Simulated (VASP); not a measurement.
All values below come from PBE GGA, VASP's PBE PAW potentials (set 64) (plane waves; VASP 6.6.1).

Input for VASP

**POSCAR**
```
W2C
1
    3.0700500000     0.0000000000     0.0000000000
   -1.5350250000     2.6587410000     0.0000000000
    0.0000000000     0.0000000000     4.6784300000
W C
2 1
Direct
  0.3456590000   0.6820890000   0.7474460000
  0.6560980000   0.3195890000   0.2568950000
 -0.0017580000  -0.0016780000  -0.0043410000
```

KPOINTS:
```
Regular mesh
0
Gamma
10 10 6
0 0 0
```

INCAR:
```
ALGO = Normal   # blocked Davidson
LREAL = .FALSE.
PREC = Accurate
LMAXMIX = 6   # l cut-off of mixed one-centre charges
ISIF = 2   # forces and stress, cell fixed
ISMEAR = 0   # Gaussian
GGA = PE
SYSTEM = W2C
NELM = 100
LCHARG = .FALSE.
EDIFF = 1E-6   # SCF stop (eV)
SIGMA = 0.136   # width (eV)
LASPH = .TRUE.
ENCUT = 400   # plane-wave cut-off (eV)
LWAVE = .FALSE.
```

POTCAR, in this order: W_sv C (PBE.64 set). Program: vasp_std.

The run wrote:

**OUTCAR**
```
 ion  position               nearest neighbor table
   1  0.346  0.682  0.747-   3 2.09   3 2.11   3 2.16   2 2.85   2 2.91   2 2.92   2 2.94   2 2.98
                             2 3.01
   2  0.656  0.320  0.257-   3 2.13   3 2.15   3 2.18   1 2.85   1 2.91   1 2.92   1 2.94   1 2.98
                             1 3.01
   3  0.998  0.998  0.996-   1 2.09   1 2.11   2 2.13   2 2.15   1 2.16   2 2.18
  LATTYP: Found a hexagonal cell.
 ALAT       =     3.0700500000
 C/A-ratio  =     1.5238937477
 Subroutine PRICEL returns:
 Original cell was already a primitive cell.
 Subroutine GETGRP returns: Found  1 space group operations
The static configuration has the point symmetry C_1 .
The dynamic configuration has the point symmetry C_1 .
 Subroutine INISYM returns: Found  1 space group operations
 Subroutine IBZKPT returns following result:
 Found    304 irreducible k-points:

 Following reciprocal coordinates:
            Coordinates               Weight
  0.000000  0.000000  0.000000      1.000000
  0.100000  0.000000  0.000000      2.000000
  0.000000  0.100000  0.000000      2.000000
 -0.100000  0.100000  0.000000      2.000000
  0.200000  0.000000  0.000000      2.000000
  0.000000  0.200000  0.000000      2.000000
 -0.200000  0.200000  0.000000      2.000000
  0.300000  0.000000  0.000000      2.000000
  0.000000  0.300000  0.000000      2.000000
 -0.300000  0.300000  0.000000      2.000000
  0.400000  0.000000  0.000000      2.000000
  0.000000  0.400000  0.000000      2.000000
 -0.400000  0.400000  0.000000      2.000000
  0.500000  0.000000  0.000000      1.000000
  0.000000  0.500000  0.000000      1.000000
  0.500000  0.500000  0.000000      1.000000
  0.100000  0.100000  0.000000      2.000000
 -0.100000  0.200000  0.000000      2.000000
 -0.200000  0.100000  0.000000      2.000000
  0.200000  0.100000  0.000000      2.000000
...
```

**OSZICAR**
```
       N       E                     dE             d eps       ncg     rms          rms(c)
DAV:   1     0.294323180663E+03    0.29432E+03   -0.17047E+04 12296   0.156E+03
DAV:   2    -0.250874002362E+02   -0.31941E+03   -0.31003E+03 13024   0.472E+02
DAV:   3    -0.385019732590E+02   -0.13415E+02   -0.12897E+02 15280   0.915E+01
DAV:   4    -0.388018893218E+02   -0.29992E+00   -0.29562E+00 14776   0.123E+01
DAV:   5    -0.388088185987E+02   -0.69293E-02   -0.69179E-02 14896   0.163E+00    0.375E+01
DAV:   6    -0.352106454580E+02    0.35982E+01   -0.22151E+01 15420   0.301E+01    0.127E+01
DAV:   7    -0.349981645108E+02    0.21248E+00   -0.13546E+00 14108   0.962E+00    0.554E+00
DAV:   8    -0.349766440158E+02    0.21520E-01   -0.21291E-01 14692   0.561E+00    0.109E+00
DAV:   9    -0.349621234408E+02    0.14521E-01   -0.57478E-02 14740   0.325E+00    0.441E-01
DAV:  10    -0.349603644500E+02    0.17590E-02   -0.10745E-02 14472   0.108E+00    0.148E-01
DAV:  11    -0.349602074497E+02    0.15700E-03   -0.18888E-03 16064   0.393E-01    0.564E-02
DAV:  12    -0.349602066913E+02    0.75834E-06   -0.11015E-04 16792   0.897E-02    0.268E-02
DAV:  13    -0.349602065133E+02    0.17804E-06   -0.57838E-06 11784   0.206E-02
   1 F= -.34960207E+02 E0= -.34951236E+02  d E =-.179409E-01
```

OUTCAR:
```
------------------------ aborting loop because EDIFF is reached ----------------------------------------
  FORCE on cell =-STRESS in cart. coord.  units (eV):
  Direction    XX          YY          ZZ          XY          YZ          ZX
  --------------------------------------------------------------------------------------
  Total       -0.2749615     -0.7815625     -0.1101440      0.1086015      0.5127002      0.1927961
  in kB      -11.5361491    -32.7908489     -4.6211479      4.5564317     21.5105945      8.0888559
  external PRESSURE =     -16.3160486 kB  Pullay stress =       0.0000000 kB
  volume of cell :       38.19
      direct lattice vectors                 reciprocal lattice vectors
     3.070050000  0.000000000  0.000000000     0.325727594  0.188058935  0.000000000
    -1.535025000  2.658741000  0.000000000     0.000000000  0.376117869  0.000000000
     0.000000000  0.000000000  4.678430000     0.000000000  0.000000000  0.213746919
  FREE ENERGIE OF THE ION-ELECTRON SYSTEM (eV)
  ---------------------------------------------------
  free  energy   TOTEN  =       -34.9602065133 eV

  energy  without entropy=      -34.9422656377  energy(sigma->0) =      -34.95123608
```
(Selected blocks of OUTCAR.)

At this cut-off the stress carries a Pulay error, which pulls relaxed volumes low.

The structure comes from a computed database's W2C entry; how it stands against other phases isn't given here. The cell was not relaxed at this level, atoms are displaced from their ideal sites.
